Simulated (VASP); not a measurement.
Level of theory: PBE GGA, VASP's PBE PAW potentials (set 64) (plane waves; VASP).

VASP input:

**POSCAR**
```
Al3Ga5As8
1.0
 -0.0003260585   5.7383822220   5.7383822220
  5.7380561635   0.0000000000   5.7380561635
  5.7380561635   5.7380561635   0.0000000000
Ga As Al
5 8 3
Cart
 11.4757761983  11.4752596085  11.4752596085
  8.6079369632   8.6074203733  11.4752596085
  8.6079369632  11.4752596085   8.6074203733
  5.7387416740   8.6063987342   8.6063987342
 11.4749244406   8.6082721316   8.6082721316
  1.4345622299   1.4344658513   1.4344658513
  4.3005755743   4.3065086709   1.4373599402
  4.3005755743   1.4373599402   4.3065086709
  7.1697243050   4.3065086709   4.3065086709
  1.4407702505   4.3037715357   4.3037715357
  4.3033127095   7.1663139948   4.3037715357
  4.3033127095   4.3037715357   7.1663139948
  7.1759291248   7.1692112846   7.1692112846
  8.6050443311   5.7400960777   8.6072313715
  8.6050443311   8.6072313715   5.7400960777
  5.7379090372   5.7400960777   5.7400960777
```

### INCAR
```
ALGO=Normal
EDIFF=1E-6
EDIFFG=-0.02
ENCUT=400
GGA=PE
IBRION=2
ISIF=3
ISMEAR=0
LASPH=.True.
LCHARG=.False.
LMAXMIX=4
LREAL=Auto
LWAVE=.False.
NELM=100
NSW=60
PREC=Accurate
SIGMA=0.05
SYSTEM=Al3Ga5As8
```

**KPOINTS**
```
Automatic mesh
0
Gamma
3 3 3
0 0 0
```

POTCAR, in this order: Ga_d As Al (PBE.64 set). Program: vasp_std.

The resulting files:

OUTCAR:
```
 ion  position               nearest neighbor table
   1  1.000  1.000  1.000-   6 2.49   7 2.49   8 2.49  10 2.49
   2  1.000  1.000  0.500-   6 2.49   9 2.49   7 2.49  11 2.49
   3  1.000  0.500  1.000-   6 2.49   9 2.49   8 2.49  12 2.49
   4  1.000  0.500  0.500-   7 2.49   8 2.49   9 2.49  13 2.49
   5  0.500  1.000  1.000-   6 2.49  10 2.49  11 2.49  12 2.49
   6  0.125  0.125  0.125-   1 2.49   2 2.49   3 2.49   5 2.49
   7  0.126  0.125  0.625-  14 2.48   1 2.49   2 2.49   4 2.49
   8  0.126  0.625  0.125-  15 2.48   1 2.49   3 2.49   4 2.49
   9  0.126  0.625  0.625-  16 2.48   3 2.49   2 2.49   4 2.49
  10  0.624  0.126  0.126-  15 2.48  14 2.48   1 2.49   5 2.49
  11  0.624  0.126  0.624-  14 2.48  16 2.48   2 2.49   5 2.49
  12  0.624  0.624  0.126-  15 2.48  16 2.48   3 2.49   5 2.49
  13  0.624  0.625  0.625-  14 2.48  15 2.48  16 2.48   4 2.49
  14  0.500  1.000  0.500-  13 2.48  11 2.48  10 2.48   7 2.48
  15  0.500  0.500  1.000-  13 2.48  10 2.48  12 2.48   8 2.48
  16  0.500  0.500  0.500-  13 2.48  12 2.48  11 2.48   9 2.48
  LATTYP: Found a trigonal (rhomboedric) cell.
 ALAT       =     8.1152979710
 COS(alpha) =     0.5000568198
 Subroutine PRICEL returns:
 Original cell was already a primitive cell.
 Subroutine GETGRP returns: Found  6 space group operations
The static configuration has the point symmetry C_1h.
 The point group associated with its full space group is C_3v.
The dynamic configuration has the point symmetry C_1h.
 Subroutine INISYM returns: Found  6 space group operations
 Subroutine IBZKPT returns following result:
 Found      6 irreducible k-points:

 Following reciprocal coordinates:
            Coordinates               Weight
  0.000000  0.000000  0.000000      1.000000
  0.333333  0.000000  0.000000      2.000000
  0.000000  0.333333  0.000000      6.000000
  0.333333  0.333333  0.000000      6.000000
 -0.333333  0.333333  0.000000      6.000000
  0.000000 -0.333333  0.333333      6.000000
   k-points           NKPTS =      6   k-points in BZ     NKDIM =      6   number of bands    NBANDS=     68
   number of dos      NEDOS =    301   number of ions     NIONS =     16
   total plane-waves  NPLWV = 157464
   dimension x,y,z NGX =    54 NGY =   54 NGZ =   54
   dimension x,y,z NGXF=   108 NGYF=  108 NGZF=  108
   ions per type =               5   8   3
   PREC   = accura    normal or accurate (medium, high low for compatibility)
   ISTART =      0    job   : 0-new  1-cont  2-samecut
   ICHARG =      2    charge: 1-file 2-atom 10-const
   ISPIN  =      1    spin polarized calculation?
   LNONCOLLINEAR =      F non collinear calculations
   LSORBIT =      F    spin-orbit coupling
   INIWAV =      1    electr: 0-lowe 1-rand  2-diag
   ENCUT  =  400.0 eV  29.40 Ry    5.42 a.u.  13.23 13.23 13.23*2*pi/ulx,y,z
   NELM   =    100;   NELMIN=  2; NELMDL= -5     # of ELM steps
   EDIFF  = 0.1E-05   stopping-criterion for ELM
   LREAL  =      T    real-space projection
   NLSPLINE    = F    spline interpolate recip. space projectors
   LMAXMIX     =    4 max onsite mixed and CHGCAR
   VOSKOWN=      0    Vosko Wilk Nusair interpolation
   EDIFFG = -.2E-01   stopping-criterion for IOM
   NSW    =     60    number of steps for IOM
   NBLOCK =      1;   KBLOCK =     60    inner block; outer block
   IBRION =      2    ionic relax: 0-MD 1-quasi-New 2-CG
   NFREE  =      1    steps in history (QN), initial steepest desc. (CG)
   ISIF   =      3    stress and relaxation
   ISYM   =      2    0-nonsym 1-usesym 2-fastsym
   TEIN   =    0.0    initial temperature
   TEBEG  =    0.0;   TEEND  =   0.0 temperature during run
   SMASS  =  -3.00    Nose mass-parameter (am)
   PSTRESS=    0.0 pullay stress
   NELECT =     114.0000    total number of electrons
   EFERMI =   0.00;   METHOD = LEGACY
   ISMEAR =     0;   SIGMA  =   0.05  broadening in eV -4-tet -1-fermi 0-gaus
   IALGO  =     38    algorithm
   LDIAG  =      T    sub-space diagonalisation (order eigenvalues)
   IMIX   =      4    mixing-type and parameters
...
```

### OSZICAR
```
       N       E                     dE             d eps       ncg     rms          rms(c)
DAV:   1     0.937966207890E+03    0.93797E+03   -0.41238E+04   840   0.170E+03
DAV:   2     0.921819056069E+02   -0.84578E+03   -0.81694E+03   952   0.469E+02
DAV:   3    -0.577876319147E+02   -0.14997E+03   -0.14398E+03   936   0.157E+02
DAV:   4    -0.703048756470E+02   -0.12517E+02   -0.12348E+02  1048   0.456E+01
DAV:   5    -0.707780099989E+02   -0.47313E+00   -0.47062E+00  1072   0.867E+00    0.844E+00
DAV:   6    -0.694987307818E+02    0.12793E+01   -0.24887E+00  1144   0.117E+01    0.474E+00
DAV:   7    -0.693380174436E+02    0.16071E+00   -0.15229E+00   992   0.401E+00    0.157E+00
DAV:   8    -0.693441389294E+02   -0.61215E-02   -0.21411E-01  1020   0.435E+00    0.376E-01
DAV:   9    -0.693468005278E+02   -0.26616E-02   -0.23256E-02  1032   0.238E+00    0.147E-01
DAV:  10    -0.693478165760E+02   -0.10160E-02   -0.60584E-03  1036   0.694E-01    0.948E-02
DAV:  11    -0.693485901668E+02   -0.77359E-03   -0.23362E-03   904   0.291E-01    0.237E-02
DAV:  12    -0.693486300863E+02   -0.39920E-04   -0.22078E-04  1072   0.211E-01    0.141E-02
DAV:  13    -0.693486423112E+02   -0.12225E-04   -0.62288E-05  1048   0.965E-02    0.571E-03
DAV:  14    -0.693486466383E+02   -0.43271E-05   -0.27562E-05   988   0.318E-02    0.328E-03
DAV:  15    -0.693486473939E+02   -0.75560E-06   -0.18283E-06   608   0.175E-02
   1 F= -.69348647E+02 E0= -.69348647E+02  d E =-.693486E+02
       N       E                     dE             d eps       ncg     rms          rms(c)
DAV:   1    -0.693493962731E+02   -0.74963E-03   -0.23508E-02   980   0.955E-01    0.143E-01
DAV:   2    -0.693491408292E+02    0.25544E-03   -0.35365E-03  1028   0.493E-01    0.649E-02
DAV:   3    -0.693490340056E+02    0.10682E-03   -0.38811E-04  1136   0.106E-01    0.201E-02
DAV:   4    -0.693490174123E+02    0.16593E-04   -0.56816E-05  1020   0.640E-02    0.680E-03
DAV:   5    -0.693490162162E+02    0.11961E-05   -0.89906E-06   940   0.357E-02    0.377E-03
DAV:   6    -0.693490157871E+02    0.42909E-06   -0.17792E-06   532   0.202E-02
   2 F= -.69349016E+02 E0= -.69349016E+02  d E =-.368393E-03
```

**OUTCAR**
```
------------------------ aborting loop because EDIFF is reached ----------------------------------------
  FORCE on cell =-STRESS in cart. coord.  units (eV):
  Direction    XX          YY          ZZ          XY          YZ          ZX
  --------------------------------------------------------------------------------------
  Total       -0.0966506     -0.0966506     -0.0966506      0.0046343     -0.0046343      0.0046343
  in kB       -0.4094301     -0.4094301     -0.4094301      0.0196318     -0.0196318      0.0196318
  external PRESSURE =      -0.4094301 kB  Pullay stress =       0.0000000 kB
  volume of cell :      378.21
      direct lattice vectors                 reciprocal lattice vectors
    -0.000390397  5.740061385  5.740061385    -0.087104120  0.087104120  0.087104120
     5.739670988 -0.000000000  5.739670988     0.087110045 -0.087110045  0.087115969
     5.739670988  5.739670988 -0.000000000     0.087110045  0.087115969 -0.087110045
 POSITION                                       TOTAL-FORCE (eV/Angst)
 -----------------------------------------------------------------------------------
     -0.00038      5.73849      5.73849        -0.000108     -0.004165     -0.004165
      2.87102      8.60989      5.73849         0.004165      0.000108     -0.004165
      2.87102      5.73849      8.60989         0.004165     -0.004165      0.000108
      5.74062      8.60856      8.60856         0.003058     -0.003058     -0.003058
     11.47782      8.61103      8.61103        -0.001628      0.001628      0.001628
      1.43502      1.43482      1.43482         0.000998     -0.000998     -0.000998
      4.30082      4.30869      1.43873        -0.006865      0.006865      0.006911
      4.30082      1.43873      4.30869        -0.006865      0.006911      0.006865
      7.17078      4.30869      4.30869        -0.006911      0.006865      0.006865
      1.44306      4.30496      4.30496         0.013790     -0.000922     -0.000922
      4.30455      7.16645      4.30496         0.000922     -0.013790     -0.000922
      4.30455      4.30496      7.16645         0.000922     -0.000922     -0.013790
      7.17893      7.17024      7.17024         0.007015     -0.007015     -0.007015
      8.60687      5.74230      8.60966        -0.006281      0.006281      0.000094
      8.60687      8.60966      5.74230        -0.006281      0.000094      0.006281
      5.73951      5.74230      5.74230        -0.000094      0.006281      0.006281
 -----------------------------------------------------------------------------------
    total drift:                               -0.011131      0.011153      0.011153
  FREE ENERGIE OF THE ION-ELECTRON SYSTEM (eV)
  ---------------------------------------------------
  free  energy   TOTEN  =       -69.3490157871 eV

  energy  without entropy=      -69.3490157871  energy(sigma->0) =      -69.34901579

 reached required accuracy - stopping structural energy minimisation
```
(Selected blocks of OUTCAR.)

File CONTCAR:
```
Al3Ga5As8
   1.00000000000000
    -0.0003903971330636    5.7400613852813818    5.7400613852813818
     5.7396709881483172   -0.0000000000000000    5.7396709881483172
     5.7396709881483172    5.7396709881483172   -0.0000000000000000
  Ga              As              Al
     5     8     3
Direct
     0.9997254064400688    0.0000008612325113    0.0000008612325113
     0.9997254064400688    0.0000008612325113    0.5002728709949138
     0.9997254064400688    0.5002728709949138    0.0000008612325113
     0.9996493611796853    0.5001168795734353    0.5001168795734353
     0.5003468437125693    0.9998843854291459    0.9998843854291459
     0.1249604875282671    0.1250131707905770    0.1250131707905770
     0.1260043226281893    0.1246512006918970    0.6246722383399533
     0.1260043226281893    0.6246722383399533    0.1246512006918970
     0.1260043226281893    0.6246722383399533    0.6246722383399533
     0.6242629159810895    0.1257304269059253    0.1257304269059253
     0.6242629159810895    0.1257304269059253    0.6242762302070598
     0.6242629159810895    0.6242762302070598    0.1257304269059253
     0.6238010497164819    0.6253996501278399    0.6253996501278399
     0.5004214407716487    0.9995717066040049    0.5000034263121732
     0.5004214407716487    0.5000034263121732    0.9995717066040049
     0.5004214407716487    0.5000034263121732    0.5000034263121732
```
